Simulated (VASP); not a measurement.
# A VASP study of ZnPbN2 (RPBE): structure first, properties next

Wanted: the relaxed cell of ZnPbN2 and its properties. The steps: rough relaxation of the start cell, relaxing cell and atoms (RPBE), single point with fields (RPBE), band structure (RPBE), density of states (RPBE), bands along the symmetry lines (RPBE + SOC), volume scan with RPBE and fit for RPBE. The cell is invented: it takes the structure of a Materials Project entry for ZnGeAs2 (space group 115 there), with some of its atoms replaced by other elements, volume scaled by an estimate. It may not be a known or stable phase.

Method: RPBE; plane waves and PAW (Pb_d, Zn, N), in the first sound run; inputs show where later runs differ, in VASP 6.6.1.

## 1. Starting point

Before any relaxation, the start is as follows. Symmetry: P-4m2, No. 115, tetragonal system. Conventional cell: a = 3.828 Å, b = 3.828 Å, c = 5.442 Å, α = 90.00°, β = 90.00°, γ = 90.00°. Nearest to Pb lie 4 N at 2.37 Å. Zn has 4 N at 2.32 Å nearest. Nearest to N lie 2 Zn at 2.32 Å and 2 Pb at 2.37 Å. It derives from ZnGeAs2. It takes the structure of a Materials Project entry for ZnGeAs2 (space group 115 there), with some of its atoms replaced by other elements, volume scaled by an estimate. Farther neighbours and most contacts between anions are not listed.

Coordinates:

```cif
data_structure
_symmetry_space_group_name_H-M 'P 1'
_symmetry_Int_Tables_number 1
_cell_length_a 3.8278
_cell_length_b 3.8278
_cell_length_c 5.4421
_cell_angle_alpha 90.000
_cell_angle_beta 90.000
_cell_angle_gamma 90.000
_cell_volume 79.74
loop_
_atom_site_label
_atom_site_type_symbol
_atom_site_fract_x
_atom_site_fract_y
_atom_site_fract_z
_atom_site_occupancy
Pb1 Pb 0.00000 0.00000 0.50000 1
Zn2 Zn 0.50000 0.50000 0.00000 1
N3 N 0.50000 0.00000 0.75750 1
N4 N 0.00000 0.50000 0.24250 1
```

## 2. Rough relaxation of the start cell

The start is only an estimate, so a cheap relaxation brings it near a minimum before any careful run. RPBE by itself binds more weakly than PBE and expands cells.

The input, INCAR:

```
SYSTEM = ZnPbN2
PREC = Normal
ENCUT = 520
EDIFF = 1E-05
NELM = 60
ISMEAR = 0
SIGMA = 0.05
LREAL = .FALSE.
ALGO = Fast
GGA = RP
NBANDS = 24
LORBIT = 11
LWAVE = .FALSE.
LCHARG = .FALSE.
KPAR = 2
IBRION = 2
NSW = 40
ISIF = 3
EDIFFG = -0.04
```

The input, POSCAR:

```
ZnPbN2
1.0
    3.8278010000      0.0000000000      0.0000000000
    0.0000000000      3.8278010000      0.0000000000
    0.0000000000      0.0000000000      5.4420920000
Pb Zn N
1 1 2
Direct
    0.0000000000      0.0000000000      0.5000000000
    0.5000000000      0.5000000000      0.0000000000
    0.5000000000      0.0000000000      0.7574990000
    0.0000000000      0.5000000000      0.2425010000
```

The input, KPOINTS:

```
Automatic mesh
0
Gamma
4 4 3
0 0 0
```

The projector-augmented-wave data sets are Pb_d, Zn and N (PBE family, release 64).

Started as:

```console
mpirun -np 2 vasp_std
```

What it wrote:

```text
[banner, memory and clock lines left out]
running    2 mpi-ranks, on    1 nodes
 distrk:  each k-point on    1 cores,    2 groups
 distr:  one band on    1 cores,    1 groups

 POSCAR found type information on POSCAR PbZnN
 POSCAR found :  3 types and       4 ions
|                                                                             |
|               ----> ADVICE to this user running VASP <----                  |
|                                                                             |
|     You enforced a specific xc type in the INCAR file but a different       |
|     [... a line on the potential file left out ...]
|     I HOPE YOU KNOW WHAT YOU ARE DOING!                                     |
|                                                                             |

 LDA part: xc-table for (Slater+PW92), standard interpolation
 POSCAR, INCAR and KPOINTS ok, starting setup
 FFT: planning ... GRIDC
 FFT: planning ... GRID_SOFT
 FFT: planning ... GRID
 WAVECAR not read
 entering main loop
       N       E                     dE             d eps       ncg     rms          rms(c)
DAV:   1     0.319985415352E+03    0.31999E+03   -0.17940E+04   576   0.179E+03
DAV:   2     0.170896899070E+02   -0.30290E+03   -0.29282E+03   632   0.414E+02
DAV:   3    -0.187371055977E+02   -0.35827E+02   -0.34902E+02   744   0.145E+02
DAV:   4    -0.199227896241E+02   -0.11857E+01   -0.11823E+01   672   0.316E+01
DAV:   5    -0.199589936023E+02   -0.36204E-01   -0.36194E-01   808   0.544E+00    0.973E+00
RMM:   6    -0.169670841914E+02    0.29919E+01   -0.10403E+01   621   0.173E+01    0.502E+00
RMM:   7    -0.168615078349E+02    0.10558E+00   -0.10074E+00   604   0.108E+01    0.236E+00
RMM:   8    -0.168571538275E+02    0.43540E-02   -0.24418E-01   621   0.332E+00    0.716E-01
RMM:   9    -0.168632375467E+02   -0.60837E-02   -0.71867E-02   697   0.186E+00    0.201E-01
RMM:  10    -0.168652129162E+02   -0.19754E-02   -0.18388E-02   665   0.810E-01    0.146E-01
RMM:  11    -0.168655066765E+02   -0.29376E-03   -0.32713E-03   602   0.519E-01    0.248E-02
RMM:  12    -0.168656121196E+02   -0.10544E-03   -0.10704E-03   712   0.260E-01    0.253E-02
RMM:  13    -0.168656526586E+02   -0.40539E-04   -0.19957E-04   602   0.111E-01    0.179E-02
RMM:  14    -0.168656487401E+02    0.39185E-05   -0.92884E-05   537   0.682E-02
   1 F= -.16865649E+02 E0= -.16865044E+02  d E =-.168656E+02
 curvature:   0.00 expect dE= 0.000E+00 dE for cont linesearch  0.000E+00
 trial: gam= 0.00000 g(F)=  0.102E-01 g(S)=  0.157E+01 ort = 0.000E+00 (trialstep = 0.100E+01)
 search vector abs. value=  0.158E+01
 bond charge predicted
       N       E                     dE             d eps       ncg     rms          rms(c)
DAV:   1    -0.457045396154E+02   -0.28839E+02   -0.44256E+02   744   0.286E+02    0.477E+01
RMM:   2    -0.369649011052E+02    0.87396E+01   -0.31407E+02   694   0.200E+02    0.344E+01
RMM:   3    -0.205642409374E+02    0.16401E+02   -0.37673E+01   603   0.539E+01    0.932E+00
RMM:   4    -0.174669031637E+02    0.30973E+01   -0.25596E+01   578   0.458E+01    0.856E+00
RMM:   5    -0.178748823095E+02   -0.40798E+00   -0.30524E+00   646   0.149E+01    0.238E+00
RMM:   6    -0.177269895180E+02    0.14789E+00   -0.10776E+00   613   0.105E+01    0.771E-01
RMM:   7    -0.177330067737E+02   -0.60173E-02   -0.32383E-01   659   0.490E+00    0.370E-01
RMM:   8    -0.177378003232E+02   -0.47935E-02   -0.54617E-02   686   0.230E+00    0.269E-01
RMM:   9    -0.177378882957E+02   -0.87972E-04   -0.11270E-02   727   0.879E-01    0.204E-01
RMM:  10    -0.177370380422E+02    0.85025E-03   -0.11614E-02   576   0.994E-01    0.101E-01
RMM:  11    -0.177367609642E+02    0.27708E-03   -0.11714E-03   591   0.399E-01    0.382E-02
RMM:  12    -0.177367780492E+02   -0.17085E-04   -0.47266E-04   671   0.157E-01    0.262E-02
RMM:  13    -0.177367683038E+02    0.97454E-05   -0.65835E-05   509   0.864E-02
   2 F= -.17736768E+02 E0= -.17736085E+02  d E =-.871120E+00
[... from here on, the cycles between the ionic steps are left out ...]
   3 F= -.17739664E+02 E0= -.17738995E+02  d E =-.874016E+00
   4 F= -.17739828E+02 E0= -.17739154E+02  d E =-.874179E+00
   5 F= -.17792163E+02 E0= -.17791526E+02  d E =-.523349E-01
   6 F= -.17804308E+02 E0= -.17803707E+02  d E =-.644797E-01
   7 F= -.17808181E+02 E0= -.17807539E+02  d E =-.387334E-02
   8 F= -.17808199E+02 E0= -.17807543E+02  d E =-.389183E-02
   9 F= -.17811077E+02 E0= -.17810307E+02  d E =-.287723E-02
 trial-energy change:   -0.002877  1 .order   -0.002729   -0.003869   -0.001588
 step:   1.7286(harm=  2.0292)  dis= 0.00041  next Energy=   -17.811443 (dE=-0.324E-02)
 bond charge predicted
       N       E                     dE             d eps       ncg     rms          rms(c)
DAV:   1    -0.178147169561E+02   -0.36414E-02   -0.16783E-01   736   0.412E+00    0.407E-01
RMM:   2    -0.178124598688E+02    0.22571E-02   -0.64748E-03   577   0.921E-01    0.224E-01
RMM:   3    -0.178116232631E+02    0.83661E-03   -0.16273E-03   582   0.367E-01    0.833E-02
RMM:   4    -0.178115377108E+02    0.85552E-04   -0.60445E-04   618   0.221E-01    0.221E-02
RMM:   5    -0.178115403668E+02   -0.26560E-05   -0.11163E-04   611   0.101E-01    0.823E-03
RMM:   6    -0.178115414691E+02   -0.11023E-05   -0.22736E-05   387   0.480E-02
  10 F= -.17811541E+02 E0= -.17810742E+02  d E =-.334197E-02
 curvature:  -1.49 expect dE=-0.540E-03 dE for cont linesearch -0.426E-04
 trial: gam=-0.10424 g(F)=  0.139E-03 g(S)=  0.223E-03 ort = 0.395E-03 (trialstep = 0.130E+01)
 search vector abs. value=  0.339E-03
 reached required accuracy - stopping structural energy minimisation
```

Wall time 59 s (2 MPI ranks of AMD EPYC 7R43, shared host); peak memory 0.27 GiB.

Lines that name or quote the potential files are left out of all logs, and their timing lines are given in words.

Parts of OUTCAR (step 2):

```text
ion  position               nearest neighbor table
   1  0.000  0.000  0.500-   3 2.37   4 2.37   4 2.37   3 2.37
   2  0.500  0.500  0.000-   3 2.32   4 2.32   3 2.32   4 2.32
   3  0.500  0.000  0.757-   2 2.32   2 2.32   1 2.37   1 2.37
   4  0.000  0.500  0.243-   2 2.32   2 2.32   1 2.37   1 2.37

  LATTYP: Found a simple tetragonal cell.
 ALAT       =     3.8278010000
 C/A-ratio  =     1.4217280365

 Subroutine GETGRP returns: Found  8 space group operations
 (whereof  8 operations were pure point group operations)

The static configuration has the point symmetry D_2d.

 Found     12 irreducible k-points:

   k-points           NKPTS =     12   k-points in BZ     NKDIM =     12   number of bands    NBANDS=     24

   dimension x,y,z NGX =    24 NGY =   24 NGZ =   30
   dimension x,y,z NGXF=    48 NGYF=   48 NGZF=   60

   ENCUT  =  520.0 eV  38.22 Ry    6.18 a.u.   7.12  7.12 10.12*2*pi/ulx,y,z

   NELECT =      36.0000    total number of electrons

 k-points in reciprocal lattice and weights: Automatic mesh
   0.00000000  0.00000000  0.00000000       0.021
   0.25000000  0.00000000  0.00000000       0.083
   0.50000000  0.00000000  0.00000000       0.042
   0.25000000  0.25000000  0.00000000       0.083
   0.50000000  0.25000000  0.00000000       0.083
   0.50000000  0.50000000  0.00000000       0.021
   0.00000000  0.00000000  0.33333333       0.042
   0.25000000  0.00000000  0.33333333       0.167
   0.50000000  0.00000000  0.33333333       0.083
   0.25000000  0.25000000  0.33333333       0.167
   0.50000000  0.25000000  0.33333333       0.167
   0.50000000  0.50000000  0.33333333       0.042

 average (electrostatic) potential at core
       1 -92.4785       2 -33.6167       3 -63.8296       4 -63.8296

 E-fermi :   4.3191

 k-point     1 :       0.0000    0.0000    0.0000
  band No.  band energies     occupation
    ...
     15       1.8049      2.00000
     16       3.2769      2.00000
     17       4.2985      1.44038
     18       4.3065      1.27981
     19       4.3065      1.27981
     20       7.2769      0.00000
     21       9.2840      0.00000
     22      12.2839      0.00000
     23      12.2839      0.00000
     24      13.3359      0.00000

 k-point     2 :       0.2500    0.0000    0.0000
  band No.  band energies     occupation
    ...
     14       1.0047      2.00000
     15       1.8777      2.00000
     16       2.2711      2.00000
     17       3.5252      2.00000
     18       4.1051      2.00000
     19       5.4517      0.00000
     20       8.4942      0.00000
     21       9.3380      0.00000
     22      11.7559      0.00000
     23      12.5409      0.00000
    ...

 k-point     3 :       0.5000    0.0000    0.0000
  band No.  band energies     occupation
    ...
     14       0.5283      2.00000
     15       1.4821      2.00000
     16       2.0032      2.00000
     17       2.9881      2.00000
     18       3.6424      2.00000
     19       6.3809      0.00000
     20       8.9200      0.00000
     21      10.2706      0.00000
     22      10.6154      0.00000
     23      12.5731      0.00000
    ...

  Total       -0.0681196     -0.0681196     -0.0958759      0.0000000      0.0000000     -0.0000000
  in kB       -1.7418825     -1.7418825     -2.4516390      0.0000000      0.0000000     -0.0000000
  external PRESSURE =      -1.9784680 kB  Pullay stress =       0.0000000 kB

  energy-cutoff  :      520.00
  volume of cell :       62.66
      direct lattice vectors                 reciprocal lattice vectors
     3.584574479  0.000000000  0.000000000     0.278973141  0.000000000  0.000000000
     0.000000000  3.584574479  0.000000000     0.000000000  0.278973141  0.000000000
    -0.000000000  0.000000000  4.876277478    -0.000000000  0.000000000  0.205074466

 POSITION                                       TOTAL-FORCE (eV/Angst)
 -----------------------------------------------------------------------------------
     -0.00000      0.00000      2.43814         0.000000     -0.000000      0.000000
      1.79229      1.79229      0.00000        -0.000000      0.000000      0.000000
      1.79229      0.00000      3.78074        -0.000000     -0.000000      0.037998
      3.58457      1.79229      1.09553         0.000000     -0.000000     -0.037998
 -----------------------------------------------------------------------------------
    total drift:                                0.000000     -0.000000     -0.000000

  FREE ENERGIE OF THE ION-ELECTRON SYSTEM (eV)
  ---------------------------------------------------
  free  energy   TOTEN  =       -17.8115414691 eV

  energy  without entropy=      -17.8099433834  energy(sigma->0) =      -17.81074243

 reached required accuracy - stopping structural energy minimisation

 total charge
# of ion       s       p       d       tot
------------------------------------------
    1        1.199   0.875   9.927  12.001
    2        0.488   0.456   9.817  10.761
    3        1.275   2.303   0.000   3.578
    4        1.275   2.303   0.000   3.578
--------------------------------------------------
tot          4.236   5.937  19.744  29.917

[... 3 further parts left out ...]
```

CONTCAR:

```
ZnPbN2
   1.00000000000000
     3.5845744787793437    0.0000000000000000    0.0000000000000000
     0.0000000000000000    3.5845744787793437    0.0000000000000000
    -0.0000000000000000    0.0000000000000000    4.8762774775935460
  Pb              Zn              N
     1     1     2
Direct
     0.0000000000000000    0.0000000000000000    0.5000000000000000
     0.5000000000000000    0.5000000000000000    0.0000000000000000
     0.5000000000000000    0.0000000000000000    0.7753341013675026
     1.0000000000000000    0.5000000000000000    0.2246658986324976
```

The k-mesh is coarse for a metal. This relaxation is a rough one on cheap settings, only to bring the start near its minimum. The PAW data sets were made with PBE, which is usual practice but a small mismatch for other functionals. After so large a change of volume the plane waves of the start cell no longer fit, so the final stress carries a basis-set error. The electron count would fill whole bands, but the bands touch or overlap. That can be a semimetal, a small gap that the functional closes or, with several bands partly filled, an ordinary metal. The run keeps the 8 symmetry operations of its start, so it cannot find a distortion of lower symmetry.

The steps of the relaxation:

```
step  energy less that of the first step (eV)  largest force (eV/Å)  pressure (GPa)  volume (Å³)
   1                                   0.0000                0.3243          -13.21        79.74
   2                                  -0.8711                0.8967            2.09        62.24
   3                                  -0.8740                0.8475            0.01        63.23
   4                                  -0.8742                0.8616            0.54        62.92
   5                                  -0.9265                0.3667            0.47        62.49
   6                                  -0.9387                0.0102            0.69        62.16
   7                                  -0.9425                0.0147           -0.35        62.83
   8                                  -0.9425                0.0166           -0.63        62.99
   9                                  -0.9454                0.0222           -0.42        62.76
  10                                  -0.9459                0.0380           -0.20        62.66
```

```
conventional cell, symmetrised  before  after   change
                         a (Å)   3.828  3.585   -6.4 %
                         b (Å)   3.828  3.585   -6.4 %
                         c (Å)   5.442  4.876  -10.4 %
              volume (Å³/atom)   19.93  15.66  -21.4 %
```

The atoms that moved most (Å, as changes of fractional coordinates times the final cell):

```
atom     dx     dy      dz  length
  N3  0.000  0.000   0.087   0.087
  N4  0.000  0.000  -0.087   0.087
```

Final coordinates:

```
Pb Zn N
1.0
     3.58457    0.00000    0.00000
     0.00000    3.58457    0.00000
     0.00000    0.00000    4.87628
Pb Zn N
1 1 2
Direct
  0.00000 0.00000 0.50000
  0.50000 0.50000 0.00000
  0.50000 0.00000 0.77533
  0.00000 0.50000 0.22467
```

Numbers from this step:

```yaml
electrons: 36
bands: 24
irreducible_k_points: 12
symmetry_operations: 8
free_energy_toten: -17.81 eV
energy_at_zero_smearing: -17.81 eV
fermi_energy: 4.319 eV
pressure: -0.1978 GPa
metallic_judged_on_the_points_sampled: yes
scf_cycles_over_all_ionic_steps: 81
```

It ends with a largest force of 0.038 eV/Å and a pressure of -0.20 GPa.

(Continued in part 2 of 5.)

[Lines on the potential files, build, host, timing and source positions are cut from VASP's logs without a mark.]

[Logs are printed without paths, hosts, clocks, repeated set-up lines and the standing remarks that a program may print on its own settings, such as how far it seeks lower states.]

[Hosts, paths, dates, database ids (printed as entryN), source tags and the programs' standing remarks are cut or masked in the printed files.]

[A measured line is paired with the nearest computed mode of its activity, which favours agreement.]

[In band tables of VASP the shares of atoms and orbitals are scaled to a sum of 1 inside the atoms' spheres.]
